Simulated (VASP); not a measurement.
# SiC (Moissanite 3C): gap against volume and shear

Aim: follow the gap and pressure of SiC (Moissanite 3C) through compression, expansion and shear. All runs use LDA. Left out of this account: 1 further run (self-consistent run: a reference on another mesh). The start is a cell from a database of measured crystal structures.

Calculated with VASP 6.6.1; LDA; plane waves and PAW (Si, C).

**1. Starting point**

The structure is cubic, space group F-43m (No. 216). The conventional cell has a = 4.358 Å, b = 4.358 Å, c = 4.358 Å, α = 90.00°, β = 90.00°, γ = 90.00°. Nearest to Si lie 4 C at 1.89 Å. Nearest to C lie 4 Si at 1.89 Å. Farther neighbours are not listed.

Structure file:

```xyz
2
Lattice="0.0000 2.1790 2.1790 2.1790 0.0000 2.1790 2.1790 2.1790 0.0000" Properties=species:S:1:pos:R:3 pbc="T T T"
Si    0.0000    0.0000    0.0000
C     1.0895    1.0895    1.0895
```

**2. Bands, cell as listed**

The mesh alone shows little of the dispersion and can miss band extrema, so KPOINTS_OPT adds a path through the symmetry points after the self-consistent cycle. LDA, the lowest rung, knows the local density alone.

INCAR reads:

```
SYSTEM = SiC
PREC = Accurate
ENCUT = 520
EDIFF = 1E-06
NELM = 100
ISMEAR = -1
SIGMA = 0.05
LREAL = .FALSE.
ALGO = Normal
GGA = CA
NBANDS = 16
LORBIT = 11
LWAVE = .FALSE.
LCHARG = .FALSE.
KPAR = 2
```

POSCAR reads:

```
SiC
1.0
    0.0000000000      2.1790000000      2.1790000000
    2.1790000000      0.0000000000      2.1790000000
    2.1790000000      2.1790000000      0.0000000000
Si C
1 1
Direct
    0.0000000000      0.0000000000      0.0000000000
    0.2500000000      0.2500000000      0.2500000000
```

KPOINTS reads:

```
Automatic mesh
0
Gamma
9 9 9
0 0 0
```

KPOINTS_OPT reads:

```
Line mode
16
Line-mode
Reciprocal
  0.00000000   0.00000000   0.00000000 GAMMA
  0.50000000   0.00000000   0.50000000 X

  0.50000000   0.00000000   0.50000000 X
  0.50000000   0.25000000   0.75000000 W

  0.50000000   0.25000000   0.75000000 W
  0.37500000   0.37500000   0.75000000 K

  0.37500000   0.37500000   0.75000000 K
  0.00000000   0.00000000   0.00000000 GAMMA

  0.00000000   0.00000000   0.00000000 GAMMA
  0.50000000   0.50000000   0.50000000 L

  0.50000000   0.50000000   0.50000000 L
  0.62500000   0.25000000   0.62500000 U

  0.62500000   0.25000000   0.62500000 U
  0.50000000   0.25000000   0.75000000 W

  0.50000000   0.25000000   0.75000000 W
  0.50000000   0.50000000   0.50000000 L

  0.50000000   0.50000000   0.50000000 L
  0.37500000   0.37500000   0.75000000 K

  0.62500000   0.25000000   0.62500000 U
  0.50000000   0.00000000   0.50000000 X
```

The projector-augmented-wave data sets are Si and C (LDA family, release 64).

The run is started by

```bash
$ mpirun -np 2 vasp_std
```

Output:

```text
[banner, memory and clock lines left out]
running    2 mpi-ranks, on    1 nodes
 distrk:  each k-point on    1 cores,    2 groups
 distr:  one band on    1 cores,    1 groups

 POSCAR found type information on POSCAR SiC
 POSCAR found :  2 types and       2 ions
 LDA part: xc-table for (Slater(with rela. corr.)+CA(PZ))
 , standard interpolation
 POSCAR, INCAR and KPOINTS ok, starting setup
 FFT: planning ... GRIDC
 FFT: planning ... GRID_SOFT
 FFT: planning ... GRID
 WAVECAR not read
 entering main loop
       N       E                     dE             d eps       ncg     rms          rms(c)
DAV:   1     0.104925646113E+01    0.10493E+01   -0.37781E+03  1184   0.426E+02
DAV:   2    -0.182648285493E+02   -0.19314E+02   -0.18708E+02  1528   0.943E+01
DAV:   3    -0.186713254971E+02   -0.40650E+00   -0.40606E+00  1336   0.996E+00
DAV:   4    -0.186723238551E+02   -0.99836E-03   -0.99834E-03  1528   0.655E-01
DAV:   5    -0.186723271033E+02   -0.32482E-05   -0.32482E-05  1288   0.331E-02    0.906E+00
DAV:   6    -0.167239160385E+02    0.19484E+01   -0.58963E+00  1440   0.817E+00    0.379E+00
DAV:   7    -0.166589381674E+02    0.64978E-01   -0.39811E-01  1536   0.272E+00    0.187E+00
DAV:   8    -0.166382359884E+02    0.20702E-01   -0.23523E-02  1320   0.729E-01    0.163E-01
DAV:   9    -0.166376464117E+02    0.58958E-03   -0.28975E-03  1456   0.214E-01    0.868E-02
DAV:  10    -0.166376563524E+02   -0.99407E-05   -0.12391E-04  1320   0.544E-02    0.334E-02
DAV:  11    -0.166376569074E+02   -0.55498E-06   -0.13839E-06  1504   0.581E-03
   1 F= -.16637657E+02 E0= -.16637657E+02  d E =-.123055E-07
 Start KPOINTS_OPT (optional k-point list driver)
k-point batch [1-35\160]
       N       E                     dE             ncg
DAV:   1     0.128203968003E+04   -0.90563E+04     1176
DAV:   2     0.638973323435E+03   -0.64307E+03     1472
DAV:   3     0.624309703901E+03   -0.14664E+02     1400
DAV:   4     0.624277113401E+03   -0.32591E-01     1432
DAV:   5     0.624277020316E+03   -0.93085E-04     1400
DAV:   6     0.624277019968E+03   -0.34740E-06     1304
[...]
k-point batch [141-160\160]
       N       E                     dE             ncg
DAV:   1     0.600994084484E+04   -0.67090E+04      648
DAV:   2     0.563878789831E+04   -0.37115E+03      880
DAV:   3     0.563090786348E+04   -0.78800E+01      784
DAV:   4     0.563089089250E+04   -0.16971E-01      832
DAV:   5     0.563089084296E+04   -0.49539E-04      784
DAV:   6     0.563089084275E+04   -0.21030E-06      784
```

Run time: 6.8 s. Hardware: 2 MPI ranks of Intel Xeon Platinum 8559C (Emerald Rapids), shared host; peak memory 0.25 GiB; 12 s of CPU time.

The logs omit lines about the potential files and the build; timing stands in the text.

OUTCAR, selected parts (step 2):

```text
ion  position               nearest neighbor table
   1  0.000  0.000  0.000-   2 1.89   2 1.89   2 1.89   2 1.89
   2  0.250  0.250  0.250-   1 1.89   1 1.89   1 1.89   1 1.89

  LATTYP: Found a face centered cubic cell.
 ALAT       =     4.3580000000

 Subroutine GETGRP returns: Found 24 space group operations
 (whereof 24 operations were pure point group operations)

The static configuration has the point symmetry T_d .

 Found     35 irreducible k-points:

   k-points           NKPTS =     35   k-points in BZ     NKDIM =     35   number of bands    NBANDS=     16

   dimension x,y,z NGX =    24 NGY =   24 NGZ =   24
   dimension x,y,z NGXF=    48 NGYF=   48 NGZF=   48

   ENCUT  =  520.0 eV  38.22 Ry    6.18 a.u.   5.73  5.73  5.73*2*pi/ulx,y,z

   NELECT =       8.0000    total number of electrons

 k-points in reciprocal lattice and weights: Automatic mesh
   0.00000000  0.00000000  0.00000000       0.001
   0.11111111  0.00000000  0.00000000       0.011
   0.22222222  0.00000000  0.00000000       0.011
   0.33333333  0.00000000  0.00000000       0.011
   0.44444444  0.00000000  0.00000000       0.011
   0.11111111  0.11111111  0.00000000       0.008
   0.22222222  0.11111111  0.00000000       0.033
   0.33333333  0.11111111  0.00000000       0.033
   0.44444444  0.11111111  0.00000000       0.033
[...]
-0.33333333  0.44444444  0.11111111       0.033
  -0.33333333  0.44444444  0.22222222       0.033

 average (electrostatic) potential at core
       1 -81.9335       2 -49.0304

 E-fermi :   8.7810

 k-point     1 :       0.0000    0.0000    0.0000
  band No.  band energies     occupation
      1      -7.2540      2.00000
      2       8.0619      2.00000
      3       8.0619      2.00000
      4       8.0619      2.00000
      5      14.3535      0.00000
      6      15.2535      0.00000
      7      15.2535      0.00000
      8      15.2535      0.00000
      9      22.5212      0.00000
    ...

 k-point     2 :       0.1111    0.0000    0.0000
  band No.  band energies     occupation
      1      -7.0122      2.00000
      2       6.8609      2.00000
      3       7.8986      2.00000
      4       7.8986      2.00000
      5      14.5477      0.00000
      6      15.5432      0.00000
      7      15.5432      0.00000
      8      15.6653      0.00000
      9      21.4310      0.00000
    ...

 k-point     3 :       0.2222    0.0000    0.0000
  band No.  band energies     occupation
      1      -6.2997      2.00000
      2       4.4387      2.00000
      3       7.5448      2.00000
      4       7.5448      2.00000
      5      14.1239      0.00000
      6      15.8765      0.00000
      7      15.8765      0.00000
      8      17.0236      0.00000
      9      20.9296      0.00000
    ...

  Total       -0.5195470     -0.5195470     -0.5195470      0.0000000      0.0000000     -0.0000000
  in kB      -40.2284928    -40.2284928    -40.2284928      0.0000000      0.0000000     -0.0000000
  external PRESSURE =     -40.2284928 kB  Pullay stress =       0.0000000 kB

  energy-cutoff  :      520.00
  volume of cell :       20.69
      direct lattice vectors                 reciprocal lattice vectors
     0.000000000  2.179000000  2.179000000    -0.229463056  0.229463056  0.229463056
     2.179000000  0.000000000  2.179000000     0.229463056 -0.229463056  0.229463056
     2.179000000  2.179000000  0.000000000     0.229463056  0.229463056 -0.229463056

 POSITION                                       TOTAL-FORCE (eV/Angst)
 -----------------------------------------------------------------------------------
      0.00000      0.00000      0.00000         0.000000      0.000000      0.000000
      1.08950      1.08950      1.08950        -0.000000     -0.000000     -0.000000
 -----------------------------------------------------------------------------------
    total drift:                                0.000000      0.000000      0.000000

  FREE ENERGIE OF THE ION-ELECTRON SYSTEM (eV)
  ---------------------------------------------------
  free  energy   TOTEN  =       -16.6376569074 eV

  energy  without entropy=      -16.6376568951  energy(sigma->0) =      -16.63765690

 total charge
# of ion       s       p       d       tot
------------------------------------------
    1        0.713   0.983   0.000   1.695
    2        0.828   1.710   0.000   2.538
--------------------------------------------------
tot          1.541   2.693   0.000   4.233

[... 3 further parts left out ...]
```

At this level the cell is under a tension of 4.0 GPa, so at these settings it is away from equilibrium.

Numbers from this step:

```yaml
scf_cycles: 11
electrons: 8
bands: 16
irreducible_k_points: 35
symmetry_operations: 24
free_energy_toten: -16.64 eV
fermi_energy: 8.781 eV
pressure: -4.023 GPa
metallic: no
least_gap_on_mesh_and_path: 1.304 eV
least_direct_gap_on_mesh_and_path: 4.498 eV
valence_top_at_k: 0, 0, 0
conduction_bottom_at_k: 0.5, 0, 0.5
least_direct_gap_at_k: 0.5, 0, 0.5
```

The electronic bands at the labelled points (eV, zero at the valence-band top; v1 is the highest filled band, c1 the lowest empty one):

```
          point     v3     v2     v1    c1    c2     c3     c4
              Γ   0.00   0.00   0.00  6.29  7.19   7.19   7.19
0.53 of the way  -3.63  -2.09  -2.09  3.67  5.98  10.76  10.76
              X  -7.81  -3.19  -3.19  1.30  4.19  13.83  13.83
0.47 of the way  -7.54  -4.00  -3.98  2.82  5.68  12.03  13.32
              W  -7.03  -5.02  -4.71  5.13  9.34   9.36   9.61
0.47 of the way  -7.16  -5.38  -3.69  4.25  8.00  10.25  11.37
              K  -7.28  -5.57  -2.60  3.03  7.65  11.70  12.30
0.47 of the way  -4.76  -3.24  -0.65  6.46  7.95   8.26   9.04
              Γ   0.00   0.00   0.00  6.29  7.19   7.19   7.19
0.47 of the way  -3.88  -0.55  -0.55  6.01  7.81   7.81   9.08
              L  -8.56  -1.05  -1.05  5.39  7.13   7.13   9.92
0.53 of the way  -7.94  -3.61  -1.80  4.54  8.18   9.05  10.95
              U  -7.28  -5.57  -2.60  3.03  7.65  11.70  12.30
0.53 of the way  -7.16  -5.38  -3.69  4.25  8.00  10.25  11.37
              W  -7.03  -5.02  -4.71  5.13  9.34   9.36   9.61
0.53 of the way  -7.93  -3.48  -2.12  5.21  7.09   9.73  10.91
              L  -8.56  -1.05  -1.05  5.39  7.13   7.13   9.92
0.53 of the way  -7.94  -3.61  -1.80  4.54  8.18   9.05  10.95
              K  -7.28  -5.57  -2.60  3.03  7.65  11.70  12.30
      jump to U  -7.28  -5.57  -2.60  3.03  7.65  11.70  12.30
0.53 of the way  -7.67  -4.14  -3.06  1.97  5.05  13.25  13.44
              X  -7.81  -3.19  -3.19  1.30  4.19  13.83  13.83
```

Of the projections kept (Si, C), the largest for each band there; the rest of the weight can lie on other orbitals:

```
point       v3      v2       v1       c1       c2       c3       c4
    Γ   C 0.89  C 0.89   C 0.89   C 0.79  Si 0.98  Si 0.98  Si 0.98
    X  Si 0.65  C 0.58   C 0.58  Si 0.50  Si 0.89   C 0.59   C 0.59
    W  Si 0.69  C 0.61  Si 0.54   C 0.98   C 0.55  Si 0.69  Si 0.71
    K  Si 0.66  C 0.52   C 0.61  Si 0.53   C 0.54   C 0.51   C 0.65
    Γ   C 0.89  C 0.89   C 0.89   C 0.79  Si 0.98  Si 0.98  Si 0.98
    L  Si 0.61  C 0.73   C 0.73  Si 0.58  Si 0.91  Si 0.91   C 0.93
```

The electronic bands as a text plot (rows in eV, shown from -8.0 to 7.2 only):

```
    6.9 |++ +       +         +++++      +++         ++++++   +
    6.2 |+++ +               +   +++++
    5.6 |     +    +        +         ++++++          +++++
    5.0 |   +  +     ++    +                +    +++++         +
    4.3 |       +++    +                                   +    +
    3.7 |    +      +    ++                  +  +           +
    3.1 |     +         +                     ++             +
    2.4 |          +                                          +
    1.8 |      ++ +                                            +
    1.2 |        +                                              +
    0.5 |
   -0.1 |*                    *******
   -0.7 | **                 *  *  * ****
   -1.4 |  **              **  **   *    ****         *****
   -2.0 |    *            *   *            * *       * *  ***
   -2.6 |   * **        **     *              **      *      **
   -3.3 |       ***          **      *      *   *   **         **
   -3.9 |    *     *   *                           *       *   *
   -4.5 |     *     ***     **        *      *   ** *
   -5.2 |            ***   *                    ****        * *
   -5.8 |      *        *** *                 **             *
   -6.4 |                  *           *
   -7.1 |       *   *******                   ******         *
   -7.7 |        ***                    *    *      **     ** ***
         Γ       X    W  K        Γ      L     U  W     L   K|U X
```

The gap is 1.30 eV, indirect, from Γ to X.

[end of part 1 of 4]

[Lines on the potential files, build, host, timing and source positions are cut from VASP's logs without a mark.]

[Logs are printed without paths, hosts, clocks, repeated set-up lines and the standing remarks that a program may print on its own settings, such as how far it seeks lower states.]

[Hosts, paths, dates, database ids (printed as entryN), source tags and the programs' standing remarks are cut or masked in the printed files.]

[A measured line is paired with the nearest computed mode of its activity, which favours agreement.]

[In band tables of VASP the shares of atoms and orbitals are scaled to a sum of 1 inside the atoms' spheres.]
